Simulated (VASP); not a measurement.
All values below come from PBEsol GGA, VASP's PBE PAW potentials (set 64) (plane waves; VASP).

Gaps are without spin-orbit coupling.

```
Quantity                                              Result
---------------------------------------------  -------------
volume per atom                                33.42 Å³/atom
band gap (over mesh and band path)                   2.39 eV
smallest direct gap (over mesh and band path)        2.39 eV
Hill bulk modulus                                   36.5 GPa
Hill shear modulus                                  11.1 GPa
```

Problem. Which relaxed crystal gives these values?
A. Mg3Sb2, P-3m1 (164)
B. MgTe, P6_3mc (186)
C. MgZnO2, P3m1 (156)
D. WS2, P6_3/mmc (194)

Solution. B, MgTe, P6_3mc (186)
